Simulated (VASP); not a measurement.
Level of theory: LDA (Ceperley-Alder, Perdew-Zunger), VASP's LDA PAW potentials (set 64) (plane waves; VASP 6.6.1).

A VASP calculation is set up with these files.

### INCAR
```
ALGO  =  Normal
EDIFF  =  1E-6
ENCUT  =  300
ISIF  =  2
ISMEAR  =  -1
LASPH  =  .True.
LCHARG  =  .False.
LMAXMIX  =  6
LREAL  =  .False.
LWAVE  =  .False.
NELM  =  100
PREC  =  Accurate
SIGMA  =  0.136
SYSTEM  =  Au
```

### KPOINTS
```
K-points
0
G
9 9 9
0 0 0
```

File POSCAR:
```
Au
4.096320
  0.0000000000   0.5000000000   0.5000000000
  0.5000000000   0.0000000000   0.5000000000
  0.5000000000   0.5000000000   0.0000000000
Au
1
Cartesian
  0.0000000000   0.0000000000   0.0000000000
```

POTCAR, in this order: Au (LDA.64 set). Program: vasp_std.

What VASP printed:

File OSZICAR:
```
       N       E                     dE             d eps       ncg     rms          rms(c)
DAV:   1     0.212795226449E+02    0.21280E+02   -0.43279E+03   807   0.671E+02
DAV:   2    -0.465605059221E+01   -0.25936E+02   -0.24321E+02   657   0.145E+02
DAV:   3    -0.479327840005E+01   -0.13723E+00   -0.13715E+00   774   0.108E+01
DAV:   4    -0.479358592049E+01   -0.30752E-03   -0.30752E-03   710   0.550E-01
DAV:   5    -0.479358763452E+01   -0.17140E-05   -0.17154E-05   750   0.401E-02    0.931E+00
DAV:   6    -0.449334097821E+01    0.30025E+00   -0.10273E+00   637   0.962E+00    0.584E+00
DAV:   7    -0.447241914036E+01    0.20922E-01   -0.67301E-02   674   0.236E+00    0.284E+00
DAV:   8    -0.446907533945E+01    0.33438E-02   -0.13653E-03   681   0.449E-01    0.224E-01
DAV:   9    -0.446907542060E+01   -0.81150E-07   -0.58156E-06   743   0.232E-02
   1 F= -.44690754E+01 E0= -.44654382E+01  d E =-.727446E-02
```

File OUTCAR:
```
------------------------ aborting loop because EDIFF is reached ----------------------------------------
  FORCE on cell =-STRESS in cart. coord.  units (eV):
  Direction    XX          YY          ZZ          XY          YZ          ZX
  --------------------------------------------------------------------------------------
  Total       -0.7215134     -0.7215134     -0.7215134      0.0000000     -0.0000000      0.0000000
  in kB      -67.2718456    -67.2718456    -67.2718456      0.0000000     -0.0000000      0.0000000
  external PRESSURE =     -67.2718456 kB  Pullay stress =       0.0000000 kB
  volume of cell :       17.18
      direct lattice vectors                 reciprocal lattice vectors
     0.000000000  2.048160000  2.048160000    -0.244121553  0.244121553  0.244121553
     2.048160000  0.000000000  2.048160000     0.244121553 -0.244121553  0.244121553
     2.048160000  2.048160000  0.000000000     0.244121553  0.244121553 -0.244121553
 POSITION                                       TOTAL-FORCE (eV/Angst)
 -----------------------------------------------------------------------------------
      0.00000      0.00000      0.00000         0.000000      0.000000      0.000000
 -----------------------------------------------------------------------------------
    total drift:                                0.000000      0.000000     -0.000000
  FREE ENERGIE OF THE ION-ELECTRON SYSTEM (eV)
  ---------------------------------------------------
  free  energy   TOTEN  =        -4.4690754206 eV

  energy  without entropy=       -4.4618009569  energy(sigma->0) =       -4.46543819
```
(Selected blocks of OUTCAR.)

**OUTCAR**
```
 val. band max:        8.7508386238   @ k =   0.4444   0.3333   0.0000

 cond. band min:       9.1963878499   @ k =   0.4444   0.4444   0.0000


 Fermi energy:         9.1397960495

 k-point     1 :       0.0000    0.0000    0.0000
  band No.  band energies     occupation
      1      -0.6851      2.00000
      2       4.4916      2.00000
      3       4.4916      2.00000
      4       4.4916      2.00000
      5       6.0073      2.00000
      6       6.0073      2.00000
      7      23.6472      0.00000
      8      27.5470      0.00000
      9      27.5470      0.00000

 k-point     2 :       0.1111    0.0000    0.0000
  band No.  band energies     occupation
      1      -0.2648      2.00000
      2       4.3660      2.00000
      3       4.6260      2.00000
      4       4.6260      2.00000
      5       5.9550      2.00000
      6       5.9550      2.00000
      7      24.0604      0.00000
      8      25.3894      0.00000
      9      28.0335      0.00000

 k-point     3 :       0.2222    0.0000    0.0000
  band No.  band energies     occupation
      1       0.8151      2.00000
      2       4.2719      2.00000
      3       4.7829      2.00000
      4       4.7829      2.00000
      5       6.0618      2.00000
      6       6.0618      2.00000
      7      21.2962      0.00000
      8      24.8194      0.00000
      9      28.9355      0.00000

 k-point     4 :       0.3333    0.0000    0.0000
  band No.  band energies     occupation
      1       1.7104      2.00000
      2       4.6456      2.00000
      3       4.6456      2.00000
      4       5.2029      2.00000
      5       6.6094      2.00000
      6       6.6094      2.00000
      7      16.9398      0.00000
      8      23.9810      0.00000
      9      27.7934      0.00000

 k-point     5 :       0.4444    0.0000    0.0000
  band No.  band energies     occupation
      1       1.8706      2.00000
      2       4.4827      2.00000
      3       4.4827      2.00000
...
```

At this cut-off the stress carries a Pulay error, which pulls relaxed volumes low. Unless said otherwise, spin-orbit coupling is left out, though it shifts the bands of the heavy elements here.

The structure is a typed Au crystal (Fm-3m). The cell was not relaxed at this level. Gold is a metal: the space between the printed "val. band max" and "cond. band min" comes from the finite k-mesh and is not a band gap. The run is one of a series of settings (GGA removed, POTCAR Au (LDA.64 set) against the base run), some of them coarse on purpose.
